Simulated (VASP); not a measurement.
**AgF (strained zincblende): one r²SCAN single-point calculation in two programs**

```
CELL_PARAMETERS angstrom
0.00000 2.78115 2.78115
2.78115 0.00000 2.78115
2.78115 2.78115 0.00000
ATOMIC_POSITIONS crystal
Ag 0.00000 0.00000 0.00000
F 0.25000 0.25000 0.25000
```

Datasets and cutoffs are each program's own. VASP's cell holds 18 valence electrons and the unnamed code's 26. The unnamed code's stress includes a Pulay correction; VASP's doesn't.

Cutoffs: 520 eV in VASP, 500 eV in the unnamed code. k meshes: 8×8×8 and 8×8×8.

|  | VASP | unnamed code |
| --- | --- | --- |
| gap between bands v and c | 0.69 eV | 0.76 eV |
| least direct gap | 0.69 eV | 0.76 eV |
| pressure | -4.5 GPa | -4.4 GPa |

Band v is the last that the valence electrons fill when counted band by band, and c is the next. Levels in eV from the top of v, the unnamed code:

```
point    v−1      v     c    c+1
    Γ   0.00   0.00  0.76  13.29
    X  -0.61  -0.61  6.15   6.59
    K  -0.67  -0.47  6.42   7.03
    L  -0.30  -0.30  4.85   5.90
    W  -0.95  -0.40  6.70   7.26
```

VASP:

```
point    v−1      v     c    c+1
    Γ   0.00   0.00  0.69  13.20
    X  -0.60  -0.60  6.09   6.52
    K  -0.67  -0.46  6.35   6.96
    L  -0.30  -0.30  4.78   5.84
    W  -0.94  -0.39  6.63   7.20
```

The r2SCAN single point behind this (2 atoms in its input) took 69 s (wall time) on one MPI rank of Intel Xeon Platinum 8488C. Launch command: `mpirun -np 1 vasp_std`. The host was shared, so the time is rough.
